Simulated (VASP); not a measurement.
A convergence study with VASP on BN (wurtzite): one setting is varied, all else stays as given below, so the limit is that of these other settings. ε∞ is the independent-particle value.

```
BN
1.0
    1.27500    -2.20837     0.00000
    1.27500     2.20837     0.00000
    0.00000     0.00000     4.22000
B N
2 2
Cartesian
  1.27500  -0.73612   2.11000
  1.27500   0.73612   0.00000
  1.27500  -0.73612   3.69250
  1.27500   0.73612   1.58250
```

These are PBE GGA, VASP's PBE PAW potentials (set 64) (plane waves; VASP) values and carry that method's errors. The tightest run used: 700 eV cut-off, 8×8×4 Γ-centred mesh, Gaussian smearing of 0.050 eV, potentials B N.

Q: The settings run are NBANDS = 9; NBANDS = 10; NBANDS = 12; NBANDS = 16; NBANDS = 24; NBANDS = 40; NBANDS = 72; NBANDS = 136. From which on does the mean ε∞ stay within 0.05  of the tightest run?

A: From NBANDS = 24 on: it is off by 0.05 there and by no more than 0.05 in any finer run, while NBANDS = 16 is off by 0.26.
```tsv
setting	mean ε∞	bands	difference judged ()
NBANDS = 9	2.18	9	2.54
NBANDS = 10	3.02	10	1.70
NBANDS = 12	3.93	12	0.79
NBANDS = 16	4.47	16	0.26
NBANDS = 24	4.68	24	0.05
NBANDS = 40	4.71	40	0.01
NBANDS = 72	4.72	72	0.00
NBANDS = 136	4.72	136	0.00
```

The compound is BN in the wurtzite structure, a metastable high-pressure form. The cell was not relaxed at this level.
